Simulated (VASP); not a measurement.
# Zr12H (a cell with a defect) in VASP: further runs

Runs on Zr12H (a cell with a defect). Level: PBEsol. Tasks: single point.

Everything below comes from runs of VASP 6.6.1. Logs are shortened: lines on timing, memory, paths and dates and some standing lists are left out, and cuts for length are marked.

## 1. The cell of the first run

The cell holds a defect, 13 atoms: a = 6.460 Å, b = 9.690 Å, c = 5.145 Å, α = 90.00°, β = 90.00°, γ = 120.00°.

## 2. Single point, PBEsol

INCAR reads:

```
SYSTEM = Zr12H
PREC     = Accurate       ! precision mode
ENCUT    = 520            ! plane-wave cutoff, eV
EDIFF    = 1E-7           ! SCF threshold, eV
ISMEAR   = -1             ! smearing method
SIGMA    = 0.1            ! smearing width, eV
LREAL    = .FALSE.        ! projectors in reciprocal space
LASPH    = .TRUE.         ! aspherical terms in the spheres
NELM     = 60             ! most SCF steps
ALGO     = Normal         ! electronic algorithm
ISIF     = 2              ! what is computed and relaxed
LWAVE    = .FALSE.        ! write WAVECAR
LCHARG   = .FALSE.        ! write CHGCAR
GGA      = PS             ! functional
NBANDS   = 84             ! bands
```

KPOINTS reads:

```
Automatic mesh
0
G
  4 3 4
  0 0 0
```

POSCAR reads:

```
Zr12H
1.0
    6.4600000000      0.0000000000      0.0000000000
   -4.8450000000      8.3917860000      0.0000000000
    0.0000000000      0.0000000000      5.1453900000
Zr H
12 1
Direct
    0.0030559171      0.0016718729      0.0039460566
    0.1650778222      0.2207382314      0.5042865555
    0.0007454484      0.3318475948      0.0019326037
    0.1603243319      0.5476642279      0.5021905045
   -0.0066896119      0.6629201460     -0.0064403281
    0.1608200529      0.8919115669      0.5026377009
    0.5054321669      0.0057799377     -0.0044503915
    0.6675533669      0.2238548504      0.4987305141
    0.4989282819      0.3326919919     -0.0025131234
    0.6634961054      0.5529756121      0.4950649028
    0.5020110565      0.6645536481     -0.0045747747
    0.6794511170      0.8931296627      0.5040249622
    0.3330407775      0.7792188695      0.0827808971
```

Potentials or basis: VASP PAW PBE potentials, release 64 (Zr_sv, H).

On the command line:

```bash
cat potpaw_PBE.64/Zr_sv/POTCAR potpaw_PBE.64/H/POTCAR > POTCAR
mpirun -np 1 vasp_std > vasp.out
```

OUTCAR:

```text
SYSTEM = Zr12H
   PREC = Accurate
   ENCUT = 520
   EDIFF = 1E-7
   ISMEAR = -1
   LREAL = .FALSE.
   LASPH = .TRUE.
   NELM = 60
   ISIF = 2
   GGA = PS

 ion  position               nearest neighbor table
   1  0.003  0.002  0.004-   6 3.14  12 3.15  12 3.15   6 3.15   2 3.16   2 3.16   9 3.21   3 3.21
                             7 3.23   7 3.24   5 3.25  11 3.25
   2  0.165  0.221  0.504-   9 3.15  12 3.16   3 3.16   1 3.16   1 3.16   6 3.17   3 3.18   4 3.18
                             9 3.21  10 3.22   8 3.23   8 3.23
   3  0.001  0.332  0.002-   4 3.15   4 3.15   2 3.16   8 3.16   2 3.18   7 3.18   8 3.19   1 3.21
                             9 3.21  11 3.23   5 3.23   9 3.25
   4  0.160  0.548  0.502-   3 3.15   3 3.15   8 3.16   5 3.16  11 3.18   2 3.18  10 3.23  11 3.23
                             5 3.24  10 3.24   6 3.33  12 3.35
   5  0.993  0.663  0.994-  13 1.96  10 3.16   4 3.16  10 3.17   6 3.17  11 3.18   9 3.20   3 3.23
                             4 3.24   6 3.25   1 3.25  11 3.28   7 3.32
   6  0.161  0.892  0.503-  12 3.12   1 3.14   1 3.15   2 3.17   5 3.17   7 3.19   7 3.24   8 3.25
                             5 3.25  10 3.25   4 3.33  12 3.34
   7  0.505  0.006  0.996-  13 1.95   8 3.14   8 3.17  12 3.17   3 3.18   6 3.19   9 3.19   1 3.23
                             1 3.24   6 3.24  12 3.24  11 3.30   5 3.32
   8  0.668  0.224  0.499-   7 3.14   4 3.16   3 3.16   9 3.17   7 3.17   9 3.18   3 3.19  10 3.20
                             2 3.23   2 3.23  12 3.24   6 3.25
   9  0.499  0.333  0.997-   2 3.15  10 3.16   8 3.17   8 3.18  10 3.18   7 3.19   5 3.20   1 3.21
                            11 3.21   2 3.21   3 3.21   3 3.25
  10  0.663  0.553  0.495-   9 3.16   5 3.16  11 3.16  11 3.16   5 3.17   9 3.18   8 3.20   2 3.22
                             4 3.23   4 3.24  12 3.25   6 3.25
  11  0.502  0.665  0.995-  13 1.96  10 3.16  10 3.16  12 3.17   4 3.18   5 3.18   9 3.21   3 3.23
                             4 3.23  12 3.24   1 3.25   5 3.28   7 3.30
  12  0.679  0.893  0.504-   6 3.12   1 3.15   1 3.15   2 3.16  11 3.17   7 3.17   8 3.24   7 3.24
                            11 3.24  10 3.25   6 3.34   4 3.35
  13  0.333  0.779  0.083-   7 1.95   5 1.96  11 1.96

  LATTYP: Found a simple monoclinic cell.
 ALAT       =     6.4600000000
 B/A-ratio  =     0.7965000000
 C/A-ratio  =     1.3228756308
 COS(beta)  =    -0.1889822400

  Lattice vectors:

 A1 = (   6.4600000000,   0.0000000000,   0.0000000000)
 A2 = (   0.0000000000,   0.0000000000,   5.1453900000)
 A3 = (  -1.6150000000,  -8.3917860000,   0.0000000000)

Analysis of symmetry for initial positions (statically):
=====================================================================
 Subroutine PRICEL returns:
 Original cell was already a primitive cell.

 Routine SETGRP: Setting up the symmetry group for a
 simple monoclinic supercell.

 Subroutine GETGRP returns: Found  1 space group operations
 (whereof  1 operations were pure point group operations)
 out of a pool of  4 trial point group operations.

The static configuration has the point symmetry C_1 .

Analysis of symmetry for dynamics (positions and initial velocities):
=====================================================================
 Subroutine PRICEL returns:
 Original cell was already a primitive cell.

 Routine SETGRP: Setting up the symmetry group for a
 simple monoclinic supercell.

 Subroutine GETGRP returns: Found  1 space group operations
 (whereof  1 operations were pure point group operations)
 out of a pool of  4 trial point group operations.

The dynamic configuration has the point symmetry C_1 .

 Subroutine INISYM returns: Found  1 space group operations
 (whereof  1 operations are pure point group operations),
 and found     1 'primitive' translations

----------------------------------------------------------------------------------------

                                     Primitive cell

  volume of cell :     278.9364

  direct lattice vectors                    reciprocal lattice vectors
     6.460000000  0.000000000  0.000000000     0.154798762  0.089373108  0.000000000
    -4.845000000  8.391786000  0.000000000     0.000000000  0.119164145  0.000000000
     0.000000000  0.000000000  5.145390000     0.000000000  0.000000000  0.194348728

  length of vectors
     6.460000000  9.689999859  5.145390000     0.178746214  0.119164145  0.194348728

  position of ions in fractional coordinates (direct lattice)
     0.003055917  0.001671873  0.003946057
     0.165077822  0.220738231  0.504286556
     0.000745448  0.331847595  0.001932604
     0.160324332  0.547664228  0.502190504
     0.993310388  0.662920146  0.993559672
     0.160820053  0.891911567  0.502637701
     0.505432167  0.005779938  0.995549608
     0.667553367  0.223854850  0.498730514
     0.498928282  0.332691992  0.997486877
     0.663496105  0.552975612  0.495064903
     0.502011057  0.664553648  0.995425225
[... 81 lines left out ...]
   ISIF   =      2    stress and relaxation
   ISYM   =      2    0-nonsym 1-usesym 2-fastsym
   POTIM  = 0.5000    time-step for ionic-motion
   TEBEG  =    0.0;   TEEND  =   0.0 temperature during run
   PSTRESS=    0.0 pullay stress
   NELECT =     145.0000    total number of electrons
   NUPDOWN=      -1.0000    fix difference up-down
   EMIN   =  10.00;   EMAX   =-10.00  energy-range for DOS
   EFERMI =   0.00;   METHOD = LEGACY
   ISMEAR =    -1;   SIGMA  =   0.10  broadening in eV -4-tet -1-fermi 0-gaus
   EFERMI_NEDOS =   21; number of points for ismear=-14 and -15
   IALGO  =     38    algorithm
   IMIX   =      4    mixing-type and parameters
     AMIX     =   0.40;   BMIX     =  1.00
     AMIX_MAG =   1.60;   BMIX_MAG =  1.00
  volume/ion in A,a.u.               =      21.46       144.80
  Fermi-wavevector in a.u.,A,eV,Ry     =   1.316323  2.487490 23.574895  1.732706
  Thomas-Fermi vector in A             =   2.446443
   LORBIT       =      0    0 simple, 1 ext, 2 COOP (PROOUT), +10 PAW based schemes
   GGA     = PS    functional components
   LHFCALC =     F    Hartree Fock is set to
   AEXX    =    0.0000 exact exchange contribution
   IVDW    =     0    specifies the selected vdW correction
   LEPSILON=     F    determine dielectric tensor
   LRPA    =     F    only Hartree local field effects (RPA)
 non-spin polarized calculation
  energy-cutoff  :      520.00
  volume of cell :      278.94
 maximum number of plane-waves:      7534
   NGX = 25   NGY = 37   NGZ = 19

 number of electron     145.0000000 magnetization

 Free energy of the ion-electron system (eV)
  ---------------------------------------------------
  ext. energy  EPLUGINS =         0.00000000
  ---------------------------------------------------
  free energy    TOTEN  =      -112.60523953 eV

  energy without entropy =     -112.17235624  energy(sigma->0) =     -112.38879788

 E-fermi :   8.8979     XC(G=0): -11.2482

 val. band max:        8.8975577624   @ k =  -0.2500  -0.3333   0.2500
 cond. band min:       8.9079063574   @ k =   0.2500  -0.0000   0.0000
 fundamental gap:      0.0103485950
 Fermi energy:         8.8979493632

 k-point     1 :       0.0000    0.0000    0.0000
  band No.  band energies     occupation
      1     -39.7983      2.00000
      2     -39.7281      2.00000
      3     -39.6995      2.00000
      4     -39.6803      2.00000
      5     -39.6358      2.00000
      6     -39.6265      2.00000
[... 76 lines left out ...]
     83       9.8944      0.00009
     84       9.9609      0.00005

 k-point     2 :       0.2500   -0.0000    0.0000
  band No.  band energies     occupation
      1     -39.7834      2.00000
      2     -39.7318      2.00000
      3     -39.7108      2.00000
      4     -39.6759      2.00000
      5     -39.6471      2.00000
      6     -39.6217      2.00000
[... 1903 lines left out ...]
     83      10.0659      0.00002
     84      10.2154      0.00000

 k-point    24 :       0.2500    0.3333    0.5000
  band No.  band energies     occupation
      1     -39.7442      2.00000
      2     -39.7162      2.00000
      3     -39.7005      2.00000
      4     -39.6515      2.00000
      5     -39.6391      2.00000
      6     -39.6368      2.00000
[... 76 lines left out ...]
     83       9.8471      0.00015
     84       9.9183      0.00007

 [... further k-points ...]
[... 5 lines left out ...]
  --------------------------------------------------------------------------------------
  -------------------------------------------------------------------------------------
  Total       -3.5334814     -3.0331345     -1.8812222      0.0809911     -0.0135752      0.0683304
  in kB      -20.2958933    -17.4219607    -10.8055146      0.4652034     -0.0779745      0.3924818
  external PRESSURE =     -16.1744562 kB  Pullay stress =       0.0000000 kB

 VOLUME and BASIS-vectors are now :
 -----------------------------------------------------------------------------
  energy-cutoff  :      520.00
  volume of cell :      278.94
      direct lattice vectors                 reciprocal lattice vectors
     6.460000000  0.000000000  0.000000000     0.154798762  0.089373108  0.000000000
    -4.845000000  8.391786000  0.000000000     0.000000000  0.119164145  0.000000000
     0.000000000  0.000000000  5.145390000     0.000000000  0.000000000  0.194348728

 POSITION                                       TOTAL-FORCE (eV/Angst)
 -----------------------------------------------------------------------------------
      0.01164      0.01403      0.02030        -0.011434      0.023259     -0.007823
     -0.00307      1.85239      2.59475        -0.006534     -0.009235     -0.003474
     -1.60299      2.78479      0.00994        -0.009315      0.006124     -0.022855
     -1.61774      4.59588      2.58397        -0.011826     -0.003982     -0.019931
      3.20494      5.56308      5.11225         0.022683      0.005977     -0.055373
     -3.28241      7.48473      2.58627        -0.001467     -0.004851     -0.003258
      3.23709      0.04850      5.12249         0.005109     -0.019906     -0.044718
      3.22782      1.87854      2.56616         0.013679      0.007342     -0.039132
      1.61118      2.79188      5.13246         0.011843      0.013324     -0.048166
      1.60702      4.64045      2.54730         0.005519      0.000898     -0.065725
      0.02323      5.57679      5.12185        -0.012742     -0.011655     -0.066510
      0.06204      7.49495      2.59341        -0.009131      0.008909     -0.014029
     -1.62387      6.53904      0.42594         0.003615     -0.016204      0.390993
 -----------------------------------------------------------------------------------
    total drift:                               -0.000040      0.000048      0.000032

  FREE ENERGIE OF THE ION-ELECTRON SYSTEM (eV)
  ---------------------------------------------------
  free  energy   TOTEN  =      -112.6052395318 eV

  energy  without entropy=     -112.1723562360  energy(sigma->0) =     -112.38879788
```

Run time: 17 min. Hardware: 1 thread of Intel Xeon Platinum 8259CL at 2.50GHz (Skylake/Cascade Lake), shared host; peak memory 0.6 GiB.

Results:

* Free energy: -112.6052 eV
* Pressure: -1.6 GPa
* Largest force: 0.391 eV/Å
* Band gap on the k mesh: zero (an odd number of electrons rules out a gap without spin polarisation)

Forces in eV/Å, atoms in the order of the input:
```
Zr  -0.011  0.023 -0.008
Zr  -0.007 -0.009 -0.003
Zr  -0.009  0.006 -0.023
Zr  -0.012 -0.004 -0.020
Zr   0.023  0.006 -0.055
Zr  -0.001 -0.005 -0.003
Zr   0.005 -0.020 -0.045
Zr   0.014  0.007 -0.039
Zr   0.012  0.013 -0.048
Zr   0.006  0.001 -0.066
Zr  -0.013 -0.012 -0.067
Zr  -0.009  0.009 -0.014
H    0.004 -0.016  0.391
```

Levels at points of the mesh, in eV from the Fermi level:
| k point | band 69 | band 70 | band 71 | band 72 | band 73 | band 74 | band 75 | band 76 |
| --- | --- | --- | --- | --- | --- | --- | --- | --- |
| (0.00, 0.00, 0.00) | -0.42 | -0.26 | 0.14 | 0.35 | 0.38 | 0.55 | 0.77 | 0.77 |
| (0.50, 0.00, 0.00) | -0.80 | -0.70 | -0.61 | -0.55 | 0.08 | 0.25 | 0.35 | 0.49 |
| (0.00, 0.00, 0.50) | -0.72 | -0.69 | -0.21 | 0.00 | 0.15 | 0.25 | 0.31 | 0.31 |
| (0.50, 0.00, 0.50) | -0.75 | -0.73 | -0.68 | -0.56 | -0.23 | -0.05 | -0.03 | -0.01 |

Caveat: the PAW data sets were made with another functional, which shifts forces and pressure a little.

## 3. Single point, PBEsol

INCAR reads:

```
ALGO = Normal ; EDIFF = 1E-6
ENCUT = 520 ; GGA = PS
ISIF = 2 ; ISMEAR = -1
LASPH = True ; LCHARG = False
LREAL = False ; LWAVE = False
NBANDS = 84 ; NELM = 80
PREC = Accurate ; SIGMA = 0.1
```

KPOINTS reads:

```
k-points
0
Gamma
  4 3 4
```

POSCAR reads:

```
Zr12H
1.0
    6.4600000000      0.0000000000      0.0000000000
   -4.8450000000      8.3917860000      0.0000000000
    0.0000000000      0.0000000000      5.1453900000
Zr H
12 1
Direct
    0.0022773160      0.0020704770      0.0071846838
    0.1645703822      0.2216971453      0.5085855494
    0.0003350618      0.3317881319      0.0042593467
    0.1616705311      0.5501598825      0.5018253233
   -0.0048368641      0.6634728293     -0.0047893357
    0.1594147773      0.8926401364      0.5061672682
    0.5033759028      0.0034506361     -0.0012512171
    0.6676722871      0.2240462281      0.5017108518
    0.5004491645      0.3324715382     -0.0002769469
    0.6644229968      0.5536052754      0.4952337918
    0.5037535321      0.6635151325     -0.0051688988
    0.6756499457      0.8928106603      0.5049053619
    0.3343592944      0.7766986670      0.1257902705
```

Potentials or basis: VASP PAW PBE potentials, release 64 (Zr_sv, H).

On the command line:

```bash
cat potpaw_PBE.64/Zr_sv/POTCAR potpaw_PBE.64/H/POTCAR > POTCAR
mpirun -np 1 vasp_std > vasp.out
```

Wall time 26 min (1 thread of Oxide Virtual Turin-like, shared host); peak memory 0.57 GiB.

The run converged. Its results:

| Quantity | Value |
| --- | --- |
| Free energy | -112.7093 eV |
| Pressure | -1.9 GPa |
| Largest force | 0.571 eV/Å |
| Band gap on the k mesh | zero (an odd number of electrons rules out a gap without spin polarisation) |

Forces on the atoms (eV/Å):
```
Zr  -0.001  0.004 -0.016
Zr  -0.005  0.008 -0.012
Zr   0.006  0.001 -0.028
Zr  -0.001 -0.009 -0.034
Zr   0.040  0.005 -0.094
Zr  -0.034  0.005 -0.007
Zr   0.000  0.002 -0.075
Zr   0.005 -0.012 -0.046
Zr  -0.006  0.002 -0.061
Zr  -0.001  0.010 -0.076
Zr  -0.035  0.000 -0.099
Zr   0.020  0.005 -0.022
H    0.010 -0.022  0.571
```

Stress tensor (GPa, compression positive):
```
-2.15 -0.12 -0.05
-0.12 -2.16  0.07
-0.05  0.07 -1.47
```

Levels at points of the mesh, in eV from the Fermi level:
```tsv
k point	band 70	band 71	band 72	band 73	band 74	band 75
(0.00, 0.00, 0.00)	-0.27	0.11	0.32	0.48	0.52	0.70
(0.50, 0.00, 0.00)	-0.72	-0.58	-0.56	0.05	0.22	0.40
(0.00, 0.00, 0.50)	-0.71	-0.24	-0.01	0.13	0.22	0.30
(0.50, 0.00, 0.50)	-0.75	-0.70	-0.59	-0.20	-0.07	-0.06
```

Caveat: the highest band is partly filled, so the run has too few bands; the PAW data sets were made with another functional, which shifts forces and pressure a little.

## 4. Single point, PBEsol

INCAR reads:

```
ALGO = Normal
EDIFF = 1E-7
ENCUT = 520
GGA = PS
ISIF = 2
ISMEAR = -1
LASPH = True
LCHARG = True
LELF = True
LREAL = False
LVHAR = True
LWAVE = False
NBANDS = 84
NELM = 80
PREC = Accurate
SIGMA = 0.1
```

KPOINTS is that of step 3.

POSCAR reads:

```
Zr12H
1.0
    6.4600000000      0.0000000000      0.0000000000
   -4.8450000000      8.3917860000      0.0000000000
    0.0000000000      0.0000000000      5.1453900000
Zr H
12 1
Direct
    0.0037532952      0.0017536196     -0.0064900814
    0.1648445069      0.2208172372      0.4902382521
    0.0001530277      0.3317404662     -0.0047572682
    0.1612311188      0.5494980449      0.4985040978
   -0.0062553530      0.6635330072      0.0081634240
    0.1637310875      0.8906926368      0.4991324273
    0.5048638374      0.0044752094      0.0043808147
    0.6676948978      0.2239785428      0.4998818360
    0.4999491698      0.3335646309      0.0016146492
    0.6635724912      0.5539707519      0.5063612282
    0.5008375786      0.6653652750      0.0045841034
    0.6783918261      0.8926951903      0.4953783873
    0.3309775083      0.7788680503     -0.1689737804
```

On the command line:

```bash
cat potpaw_PBE.64/Zr_sv/POTCAR potpaw_PBE.64/H/POTCAR > POTCAR
mpirun -np 1 vasp_std > vasp.out
```

Wall time 34 min (1 thread of Oxide Virtual Turin-like, shared host); peak memory 0.57 GiB.

The run converged. Its results:

| Quantity | Value |
| --- | --- |
| Free energy | -112.8483 eV |
| Pressure | -2.3 GPa |
| Largest force | 0.604 eV/Å |
| Band gap on the k mesh | zero (an odd number of electrons rules out a gap without spin polarisation) |

Forces on the atoms (eV/Å):
```
Zr   0.002  0.008  0.033
Zr   0.002 -0.001  0.016
Zr  -0.013 -0.001  0.042
Zr  -0.006  0.031  0.072
Zr   0.000  0.008  0.055
Zr   0.026 -0.011  0.044
Zr   0.000 -0.019  0.042
Zr   0.007  0.001  0.042
Zr   0.013  0.009  0.055
Zr   0.003  0.008  0.075
Zr   0.001 -0.012  0.073
Zr  -0.019 -0.006  0.053
H   -0.015 -0.016 -0.603
```

Stress tensor (GPa, compression positive):
```
-2.53  0.11 -0.08
 0.11 -2.36  0.01
-0.08  0.01 -1.89
```

Levels at points of the mesh, in eV from the Fermi level:
```
           k point  band 68  band 69  band 70  band 71  band 72  band 73  band 74  band 75  band 76  band 77
(0.00, 0.00, 0.00)    -0.65    -0.46    -0.27     0.08     0.31     0.48     0.59     0.66     0.75     0.80
(0.50, 0.00, 0.00)    -0.90    -0.77    -0.72    -0.59    -0.57     0.04     0.21     0.40     0.48     0.50
(0.00, 0.00, 0.50)    -0.76    -0.73    -0.73    -0.28     0.00     0.11     0.20     0.27     0.30     0.48
(0.50, 0.00, 0.50)    -0.77    -0.76    -0.75    -0.73    -0.62    -0.19    -0.07    -0.05    -0.02     0.12
```

Caveat: the highest band is partly filled, so the run has too few bands; the PAW data sets were made with another functional, which shifts forces and pressure a little.

## 5. The runs side by side

```csv
cell,gap on the mesh (eV),pressure (GPa),largest force (eV/Å)
"as given, atomic positions A",none,-1.6,0.39
"as given, atomic positions B",none,-1.9,0.57
"as given, atomic positions C",none,-2.3,0.60
```

Alike in all rows: task single point; level PBEsol; potentials or basis VASP PAW PBE potentials, release 64 (Zr_sv, H); no spin polarisation; k mesh 4 × 3 × 4; cutoff (eV) 520; smearing fermi-dirac 0.1 eV.

Caveats: the PAW data sets were made with another functional, which shifts forces and pressure a little; the highest band is partly filled, so the run has too few bands (at least some runs).

Absolute energies hang on the potentials; compare differences alone.
